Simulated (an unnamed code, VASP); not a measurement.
# HfTe2 (1T-HfTe2 bilayer, AA): VASP beside the unnamed code, part 2 of 2

Aim: how closely do two programs agree when they are given the same cell, functional and k mesh? The structure shown is the start of the unnamed-code relaxation below; VASP solves that cell, so the two are compared at the walk's first step.

VASP 6.6.1 and the unnamed code.

So far: Set-up; the unnamed code: relaxation, PBE with D3(BJ); VASP: single point, PBE with D3(BJ), start cell.

### 3. VASP: single point, PBE with D3(BJ), start cell (continued)

Level of this step: PBE with D3(BJ); plane waves and PAW (Te, Hf_pv) (VASP).

Numbers of over 12 decimals in the logs are rounded to 6 here.

Parts of OUTCAR (step 3):

```text
ion  position               nearest neighbor table
   1  0.667  0.333  0.397-   5 2.98   5 2.98   5 2.98
   2  0.333  0.667  0.469-   5 2.97   5 2.97   5 2.97
   3  0.667  0.333  0.531-   6 2.98   6 2.98   6 2.98
   4  0.333  0.667  0.603-   6 2.98   6 2.98   6 2.98
   5  0.000  0.000  0.433-   2 2.97   2 2.97   2 2.97   1 2.98   1 2.98   1 2.98
   6  0.000  0.000  0.567-   3 2.98   4 2.98   4 2.98   3 2.98   3 2.98   4 2.98

  LATTYP: Found a hexagonal cell.
 ALAT       =     3.9700000000
 C/A-ratio  =    13.2962959698

 Subroutine GETGRP returns: Found 12 space group operations
 (whereof 12 operations were pure point group operations)

The static configuration has the point symmetry D_3d.

 Found     19 irreducible k-points:

   k-points           NKPTS =     19   k-points in BZ     NKDIM =     19   number of bands    NBANDS=     28

   dimension x,y,z NGX =    28 NGY =   28 NGZ =  350
   dimension x,y,z NGXF=    56 NGYF=   56 NGZF=  700

   ENCUT  =  400.0 eV  29.40 Ry    5.42 a.u.   6.47  6.47 86.08*2*pi/ulx,y,z

   NELECT =      44.0000    total number of electrons

 k-points in reciprocal lattice and weights: Automatic mesh
   0.00000000  0.00000000  0.00000000       0.007
   0.08333333  0.00000000  0.00000000       0.042
   0.16666667 -0.00000000  0.00000000       0.042
   0.25000000  0.00000000  0.00000000       0.042
   0.33333333  0.00000000  0.00000000       0.042
   0.41666667  0.00000000  0.00000000       0.042
   0.50000000  0.00000000  0.00000000       0.021
   0.08333333  0.08333333  0.00000000       0.042
   0.16666667  0.08333333  0.00000000       0.083
[...]
0.33333333  0.25000000  0.00000000       0.083
   0.33333333  0.33333333  0.00000000       0.014

 dipolmoment           0.000000      0.000000      0.000007 electrons x Angstroem

 average (electrostatic) potential at core
       1 -96.1581       2 -96.2258       3 -96.2258       4 -96.1580       5 -45.8448
       6 -45.8447

 E-fermi :  -2.1502

 k-point     1 :       0.0000    0.0000    0.0000
  band No.  band energies     occupation
    ...
     14      -3.8192      2.00000
     15      -3.8192      2.00000
     16      -3.7873      2.00000
     17      -3.7873      2.00000
     18      -3.1394      2.00000
     19      -1.8050      0.00201
     20      -1.8050      0.00201
     21      -1.6983      0.00024
     22      -1.6983      0.00024
     23      -1.4442      0.00000
    ...

 k-point     2 :       0.0833    0.0000    0.0000
  band No.  band energies     occupation
    ...
     17      -3.6315      2.00000
     18      -3.0509      2.00000
     19      -2.5439      1.99924
     20      -2.4574      1.99571
     21      -2.1299      0.79973
     22      -2.0267      0.15580
     23      -1.3923      0.00000
     24      -1.2050      0.00000
     25      -0.9167      0.00000
     26      -0.8403      0.00000
    ...

 k-point     3 :       0.1667   -0.0000    0.0000
  band No.  band energies     occupation
    ...
     18      -3.5922      2.00000
     19      -3.5088      2.00000
     20      -2.9684      2.00000
     21      -2.5749      1.99959
     22      -2.4616      1.99606
     23      -1.5368      0.00001
     24      -1.4202      0.00000
     25      -0.7014      0.00000
     26      -0.4534      0.00000
     27      -0.4065      0.00000
    ...

 Edisp (eV)   -2.05954

  Total      -5.60085    -5.60085    -9.12862     0.00000     0.00000     0.00000
  in kB     -12.45466   -12.45467   -20.29937     0.00000     0.00000     0.00000
  external pressure =      -15.07 kB  Pullay stress =        0.00 kB

  energy-cutoff  :      400.00
  volume of cell :      720.50
      direct lattice vectors                 reciprocal lattice vectors
     3.970000000  0.000000000  0.000000000     0.251889169  0.145428273  0.000000000
    -1.985000000  3.438121000  0.000000000     0.000000000  0.290856546  0.000000000
     0.000000000  0.000000000 52.786295000     0.000000000  0.000000000  0.018944311

 POSITION                                       TOTAL-FORCE (eV/Angst)
 -----------------------------------------------------------------------------------
      1.98500      1.14604     20.95000        -0.000000      0.000000      1.115621
      0.00000      2.29208     24.74315         0.000000     -0.000000     -1.044216
      1.98500      1.14604     28.04315         0.000000     -0.000000      1.044216
      0.00000      2.29208     31.83630         0.000000      0.000000     -1.115621
      0.00000      0.00000     22.84657        -0.000000     -0.000000      0.055592
      0.00000      0.00000     29.93972        -0.000000     -0.000000     -0.055592
 -----------------------------------------------------------------------------------
    total drift:                               -0.000000      0.000000      0.000563

  FREE ENERGIE OF THE ION-ELECTRON SYSTEM (eV)
  ---------------------------------------------------
  free  energy   TOTEN  =       -39.1577525640 eV

  energy  without entropy=      -39.1439956431  energy(sigma->0) =      -39.15087410

 vacuum level on the upper side and lower side of the slab         2.567         2.567

 total charge
# of ion       s       p       d       tot
------------------------------------------
    1        1.377   2.000   0.027   3.404
    2        1.378   1.995   0.029   3.402
    3        1.378   1.995   0.029   3.402
    4        1.377   2.000   0.027   3.404
    5        0.290   6.343   1.364   7.996
    6        0.290   6.343   1.364   7.996
--------------------------------------------------
tot          6.089  20.675   2.838  29.603

[... 3 further parts left out ...]
```

Harder data sets than Hf_pv exist (the GW ones), and pressures, volumes and forces can shift noticeably with them.

### 4. Side by side

Known differences besides the potentials themselves: the unnamed code cuts the interaction across the vacuum, VASP repeats the sheet with a dipole correction (LDIPOL); the data sets hold 116 valence electrons in the unnamed code (on its default PAW (the set named soft_2) files) and 44 in VASP; the cutoff is 420 eV in the unnamed code and 400 eV in VASP. Total energies have different zeros and are not compared.

Forces (eV/Å; atoms numbered as in POSCAR):

```csv
atom,"unnamed code x, y, z","VASP x, y, z"
Te1,"0.000, 0.000, 1.091","0.000, 0.000, 1.116"
Te2,"0.000, 0.000, -1.021","0.000, 0.000, -1.044"
Te3,"0.000, 0.000, 1.021","0.000, 0.000, 1.044"
Te4,"0.000, 0.000, -1.091","0.000, 0.000, -1.116"
Hf5,"0.000, 0.000, 0.055","0.000, 0.000, 0.056"
Hf6,"0.000, 0.000, -0.055","0.000, 0.000, -0.056"
```

The forces differ by 11 meV/Å r.m.s., which is 2.2 % of the r.m.s. force of 0.510 eV/Å (both taken over all components). Where the cell holds vacuum, a pressure given here is an average over it and none of the material.

### 5. What came out

| Property | Result |
| --- | --- |
| r.m.s. force difference (single point, PBE with D3(BJ), start cell) | 2.2 % of the r.m.s. force |

In words: The r.m.s. force difference is 2.2 % of the r.m.s. force (single point, PBE with D3(BJ), start cell), within the 3 % picked in this series as the mark of a large difference. The data sets hold unlike numbers of valence electrons (116 in the unnamed code and 44 in VASP), so part of the differences may come from the potentials. How closely two codes agree says nothing of how well the functional describes the real material.

Run times and hardware (HfTe2, 6 atoms, k-mesh 12×12×1), on shared hosts:

| program | run | level | cutoff | hardware | wall time |
| --- | --- | --- | --- | --- | --- |
| VASP | SCF | PBE+D3(BJ) | 400 eV | 2 MPI ranks of Intel Xeon at 2.60GHz (Ice Lake) | not given |
| unnamed code | cell relaxation | PBE-D3(BJ) | 420 eV | 8 threads of Arm Neoverse V2 | 66 s |

[Lines on the potential files, build, host, timing and source positions are cut from VASP's logs without a mark.]

[Logs are printed without paths, hosts, clocks, repeated set-up lines and the standing remarks that a program may print on its own settings, such as how far it seeks lower states.]

[Hosts, paths, dates, database ids (printed as entryN), source tags and the programs' standing remarks are cut or masked in the printed files.]

[VASP runs that did not converge can be left out without a line of their own.]
